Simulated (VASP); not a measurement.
# HF in VASP: notebook

Runs on HF. Level: PBE+D3(BJ). Tasks: single point, molecular dynamics.

Everything below comes from runs of VASP 6.6.1. Logs are shortened: lines on timing, memory, paths and dates and some standing lists are left out, and cuts for length are marked.

## Step 1: The cell of the first run

The cell holds an amorphous packing of atoms, 20 atoms: a = 6.479 Å, b = 6.479 Å, c = 6.479 Å, α = 90.00°, β = 90.00°, γ = 90.00°.

## Step 2: Single point, PBE+D3(BJ)

The input, INCAR:

```
SYSTEM = HF
ALGO     = Normal         ! electronic algorithm
EDIFF    = 1E-7           ! SCF threshold, eV
ENCUT    = 520            ! plane-wave cutoff, eV
GGA      = PE             ! functional
ISIF     = 2              ! what is computed and relaxed
ISMEAR   = -1             ! smearing method
IVDW     = 12             ! dispersion correction
LASPH    = .TRUE.         ! aspherical terms in the spheres
LCHARG   = .FALSE.        ! write CHGCAR
LREAL    = Auto         
LWAVE    = .FALSE.        ! write WAVECAR
NBANDS   = 56             ! bands
NELM     = 80             ! most SCF steps
PREC     = Accurate       ! precision mode
SIGMA    = 0.02           ! smearing width, eV
```

The input, KPOINTS:

```
k-points
0
G
  1 1 1
  0 0 0
```

The input, POSCAR:

```
HF
1.0
    6.4792240000      0.0000000000      0.0000000000
    0.0000000000      6.4792240000      0.0000000000
    0.0000000000      0.0000000000      6.4792240000
F H
10 10
Direct
    0.3517242188      0.6451235518      0.8240647337
    0.6460187208      0.4338791189      0.6552636550
    0.8440362611      0.6942806731     -0.0269168036
    0.3948621008      0.0753176615      0.4275975024
    0.4026408101      0.2945414451      1.0990668018
    0.5103234585      0.8010527187      1.1142075039
    0.1111707204      0.2277433223      0.9045527674
    0.6573781058      0.8165329675      0.5237818603
    0.8203142846      0.0841150113      0.1633683293
    0.9923410581      1.0310030954      0.5906725867
    0.4421362805      0.6164164104      0.7043899084
    0.7310289010      0.4539123821      0.7730709727
    0.7095757146      0.7491329209      0.0396961118
    0.4120400838      0.1613156143      0.3076603001
    0.2926585035      0.2561417849      1.0016014263
    0.4397131508      0.7633784540      0.9857970646
    0.0825870505      0.1528886793      0.7708947862
    0.5410524470      0.8988576410      0.4795790360
    0.9379055270      0.1687239089      0.1524565287
    0.8634830344      0.9597136941      0.5955342800
```

Potentials or basis: VASP PAW PBE potentials, release 64 (F, H).

On the command line:

```
> cat potpaw_PBE.64/F/POTCAR potpaw_PBE.64/H/POTCAR > POTCAR
> mpirun -np 1 vasp_gam > vasp.out
```

OUTCAR:

```text
SYSTEM = HF
   EDIFF = 1E-7
   ENCUT = 520
   GGA = PE
   ISIF = 2
   ISMEAR = -1
   IVDW = 12
   LASPH = .TRUE.
   LREAL = Auto
   NELM = 80
   PREC = Accurate
 IVDW          = 12

 ion  position               nearest neighbor table
   1  0.352  0.645  0.824-  11 0.99
   2  0.646  0.434  0.655-  12 0.95
   3  0.844  0.694  0.973-  13 1.04
   4  0.395  0.075  0.428-  14 0.96
   5  0.403  0.295  0.099-  15 0.98
   6  0.510  0.801  0.114-  16 0.98
   7  0.111  0.228  0.905-  17 1.01  15 1.35
   8  0.657  0.817  0.524-  18 0.97
   9  0.820  0.084  0.163-  19 0.94
  10  0.992  0.031  0.591-  20 0.95
  11  0.442  0.616  0.704-   1 0.99
  12  0.731  0.454  0.773-   2 0.95
  13  0.710  0.749  0.040-   3 1.04
  14  0.412  0.161  0.308-   4 0.96
  15  0.293  0.256  0.002-   5 0.98   7 1.35
  16  0.440  0.763  0.986-   6 0.98
  17  0.083  0.153  0.771-   7 1.01
  18  0.541  0.899  0.480-   8 0.97
  19  0.938  0.169  0.152-   9 0.94
  20  0.863  0.960  0.596-  10 0.95

  LATTYP: Found a simple cubic cell.
 ALAT       =     6.4792240000

  Lattice vectors:

 A1 = (   6.4792240000,   0.0000000000,   0.0000000000)
 A2 = (   0.0000000000,   6.4792240000,   0.0000000000)
 A3 = (   0.0000000000,   0.0000000000,   6.4792240000)

Analysis of symmetry for initial positions (statically):
=====================================================================
 Subroutine PRICEL returns:
 Original cell was already a primitive cell.

 Routine SETGRP: Setting up the symmetry group for a
 simple cubic supercell.

 Subroutine GETGRP returns: Found  1 space group operations
 (whereof  1 operations were pure point group operations)
 out of a pool of 48 trial point group operations.

The static configuration has the point symmetry C_1 .

Analysis of symmetry for dynamics (positions and initial velocities):
=====================================================================
 Subroutine PRICEL returns:
 Original cell was already a primitive cell.

 Routine SETGRP: Setting up the symmetry group for a
 simple cubic supercell.

 Subroutine GETGRP returns: Found  1 space group operations
 (whereof  1 operations were pure point group operations)
 out of a pool of 48 trial point group operations.

The dynamic configuration has the point symmetry C_1 .

 Subroutine INISYM returns: Found  1 space group operations
 (whereof  1 operations are pure point group operations),
 and found     1 'primitive' translations

----------------------------------------------------------------------------------------

                                     Primitive cell

  volume of cell :     272.0001

  direct lattice vectors                    reciprocal lattice vectors
     6.479224000  0.000000000  0.000000000     0.154339470  0.000000000  0.000000000
     0.000000000  6.479224000  0.000000000     0.000000000  0.154339470  0.000000000
     0.000000000  0.000000000  6.479224000     0.000000000  0.000000000  0.154339470

  length of vectors
     6.479224000  6.479224000  6.479224000     0.154339470  0.154339470  0.154339470

  position of ions in fractional coordinates (direct lattice)
     0.351724219  0.645123552  0.824064734
     0.646018721  0.433879119  0.655263655
     0.844036261  0.694280673  0.973083196
     0.394862101  0.075317662  0.427597502
     0.402640810  0.294541445  0.099066802
     0.510323458  0.801052719  0.114207504
[... 12 lines left out ...]
     0.937905527  0.168723909  0.152456529
     0.863483034  0.959713694  0.595534280

  ion indices of the primitive-cell ions
   primitive index   ion index
                 1           1
                 2           2
                 3           3
                 4           4
                 5           5
                 6           6
[... 12 lines left out ...]
                19          19
                20          20

----------------------------------------------------------------------------------------

 KPOINTS: k-points

Automatic generation of k-mesh.
 Grid dimensions read from file:
 generate k-points for:    1    1    1

 Generating k-lattice:

  Cartesian coordinates                     Fractional coordinates (reciprocal lattice)
     0.154339470  0.000000000  0.000000000     1.000000000  0.000000000  0.000000000
     0.000000000  0.154339470  0.000000000     0.000000000  1.000000000  0.000000000
     0.000000000  0.000000000  0.154339470     0.000000000  0.000000000  1.000000000

  Length of vectors
     0.154339470  0.154339470  0.154339470

  Shift w.r.t. Gamma in fractional coordinates (k-lattice)
     0.000000000  0.000000000  0.000000000

 Subroutine IBZKPT returns following result:
 ===========================================

 Found      1 irreducible k-points:

 Following reciprocal coordinates:
            Coordinates               Weight
  0.000000  0.000000  0.000000      1.000000
   k-points           NKPTS =      1   k-points in BZ     NKDIM =      1   number of bands    NBANDS=     56
   number of dos      NEDOS =    301   number of ions     NIONS =     20
   total plane-waves  NPLWV = 110592
   dimension x,y,z NGX =    48 NGY =   48 NGZ =   48
   dimension x,y,z NGXF=    96 NGYF=   96 NGZF=   96
   ions per type =              10  10
   NGX,Y,Z   is equivalent  to a cutoff of  12.32, 12.32, 12.32 a.u.
   NGXF,Y,Z  is equivalent  to a cutoff of  24.63, 24.63, 24.63 a.u.
 SYSTEM =  HF
   PREC   = accura    normal or accurate (medium, high low for compatibility)
   ISTART =      0    job   : 0-new  1-cont  2-samecut
   ICHARG =      2    charge: 1-file 2-atom 10-const
   ISPIN  =      1    spin polarized calculation?
   LNONCOLLINEAR =      F non collinear calculations
   LSORBIT =      F    spin-orbit coupling
   LASPH  =      T    aspherical Exc in radial PAW
   ENCUT  =  520.0 eV  38.22 Ry    6.18 a.u.  12.05 12.05 12.05*2*pi/ulx,y,z
   NELM   =     80;   NELMIN=  2; NELMDL= -5     # of ELM steps
   EDIFF  = 0.1E-06   stopping-criterion for ELM
   LREAL  =      T    real-space projection
   EDIFFG = 0.1E-05   stopping-criterion for IOM
   NSW    =      0    number of steps for IOM
   IBRION =     -1    ionic relax: 0-MD 1-quasi-New 2-CG
   NFREE  =      0    steps in history (QN), initial steepest desc. (CG)
   ISIF   =      2    stress and relaxation
   ISYM   =      2    0-nonsym 1-usesym 2-fastsym
   POTIM  = 0.5000    time-step for ionic-motion
   TEBEG  =    0.0;   TEEND  =   0.0 temperature during run
   PSTRESS=    0.0 pullay stress
   NELECT =      80.0000    total number of electrons
   NUPDOWN=      -1.0000    fix difference up-down
   EMIN   =  10.00;   EMAX   =-10.00  energy-range for DOS
   EFERMI =   0.00;   METHOD = LEGACY
   ISMEAR =    -1;   SIGMA  =   0.02  broadening in eV -4-tet -1-fermi 0-gaus
   EFERMI_NEDOS =   21; number of points for ismear=-14 and -15
   IALGO  =     38    algorithm
   IMIX   =      4    mixing-type and parameters
     AMIX     =   0.40;   BMIX     =  1.00
     AMIX_MAG =   1.60;   BMIX_MAG =  1.00
  volume/ion in A,a.u.               =      13.60        91.78
  Fermi-wavevector in a.u.,A,eV,Ry     =   1.088717  2.057378 16.127062  1.185306
  Thomas-Fermi vector in A             =   2.224905
   LORBIT       =      0    0 simple, 1 ext, 2 COOP (PROOUT), +10 PAW based schemes
   GGA     = PE    functional components
   LHFCALC =     F    Hartree Fock is set to
   AEXX    =    0.0000 exact exchange contribution
   IVDW    =    12    specifies the selected vdW correction
   LEPSILON=     F    determine dielectric tensor
   LRPA    =     F    only Hartree local field effects (RPA)
 non-spin polarized calculation
  energy-cutoff  :      520.00
  volume of cell :      272.00
 maximum number of plane-waves:      3625
   NGX = 25   NGY = 25   NGZ = 25

 number of electron      79.9999965 magnetization

 Free energy of the ion-electron system (eV)
  ---------------------------------------------------
  ext. energy  EPLUGINS =         0.00000000
  ---------------------------------------------------
  free energy    TOTEN  =       -81.65752595 eV

  energy without entropy =      -81.65752595  energy(sigma->0) =      -81.65752595

 E-fermi :  -5.1151     XC(G=0):  -6.3040

 val. band max:       -5.7122327341   @ k =   0.0000   0.0000   0.0000
 cond. band min:       0.5097392647   @ k =   0.0000   0.0000   0.0000
 fundamental gap:      6.2219719988
 Fermi energy:        -5.1151345683

 k-point     1 :       0.0000    0.0000    0.0000
  band No.  band energies     occupation
      1     -28.5554      2.00000
      2     -28.3598      2.00000
      3     -27.9271      2.00000
      4     -27.7117      2.00000
      5     -27.5824      2.00000
      6     -27.4147      2.00000
[... 44 lines left out ...]
     51       6.9944      0.00000
     52       7.1711      0.00000
 [bands above 52 left out]

------------------------ aborting loop because EDIFF is reached ----------------------------------------

 Edisp (eV)   -0.47421

 E8    (eV) :    -0.0956

  FORCE on cell =-STRESS in cart. coord.  units (eV):
  Direction    XX          YY          ZZ          XY          YZ          ZX
  --------------------------------------------------------------------------------------
  -------------------------------------------------------------------------------------
  Total       0.77737    -0.00678    -1.27493     0.45252    -0.76701     1.57674
  in kB       4.57896    -0.03994    -7.50980     2.66553    -4.51798     9.28756
  external pressure =       -0.99 kB  Pullay stress =        0.00 kB

 VOLUME and BASIS-vectors are now :
 -----------------------------------------------------------------------------
  energy-cutoff  :      520.00
  volume of cell :      272.00
      direct lattice vectors                 reciprocal lattice vectors
     6.479224000  0.000000000  0.000000000     0.154339470  0.000000000  0.000000000
     0.000000000  6.479224000  0.000000000     0.000000000  0.154339470  0.000000000
     0.000000000  0.000000000  6.479224000     0.000000000  0.000000000  0.154339470

 POSITION                                       TOTAL-FORCE (eV/Angst)
 -----------------------------------------------------------------------------------
      2.27890      4.17990      5.33930         0.162494     -0.034639     -1.510394
      4.18570      2.81120      4.24560        -0.016742     -0.241779      0.115961
      5.46870      4.49840      6.30482        -1.399495      0.133417      0.296182
      2.55840      0.48800      2.77050        -0.211061     -0.106492      0.530709
      2.60880      1.90840      0.64188         0.497723     -0.102925      0.563803
      3.30650      5.19020      0.73998         0.074593      0.319835      0.072903
[... 12 lines left out ...]
      6.07690      1.09320      0.98780        -0.100592     -0.082754     -0.101327
      5.59470      6.21820      3.85860        -0.629413     -0.444145     -0.162250
 -----------------------------------------------------------------------------------
    total drift:                                0.005154     -0.011534      0.002418

  FREE ENERGIE OF THE ION-ELECTRON SYSTEM (eV)
  ---------------------------------------------------
  free  energy   TOTEN  =       -82.1317344800 eV

  energy  without entropy=      -82.1317344800  energy(sigma->0) =      -82.13173448
```

Wall time 16 s (1 thread of AMD EPYC 9R45 (Zen 5), shared host); peak memory 0.26 GiB.

Results:

```yaml
Free_energy: -82.1317 eV
Pressure: -0.1 GPa
Largest_force: 1.855 eV/Å
Band_gap_on_the_k_mesh: 6.22 eV
Dispersion_energy_per_atom: -0.024 eV
```

Forces on the atoms (eV/Å):
```
F    0.162 -0.035 -1.510
F   -0.017 -0.242  0.116
F   -1.399  0.133  0.296
F   -0.211 -0.106  0.531
F    0.498 -0.103  0.564
F    0.075  0.320  0.073
F   -0.763 -0.452 -1.382
F    0.225 -0.082  0.454
F   -0.061  0.184  0.199
F    0.713  0.513  0.313
H   -0.266 -0.082  1.048
H    0.077  0.327  0.097
H    1.718 -0.555 -0.426
H    0.126  0.232 -0.684
H    0.322  0.187  0.217
H   -0.269 -0.334  0.153
H   -0.221  0.015  0.592
H    0.022  0.606 -0.386
H   -0.101 -0.083 -0.101
H   -0.629 -0.444 -0.162
```

Levels at points of the mesh, in eV from the valence-band top:
```
           k point  band 37  band 38  band 39  band 40  band 41  band 42  band 43  band 44
(0.00, 0.00, 0.00)    -0.72    -0.59    -0.07     0.00     6.22     9.14     9.56     9.88
```

Caveat: the k points lie up to 0.97 Å⁻¹ apart.

[end of part 1 of 2]
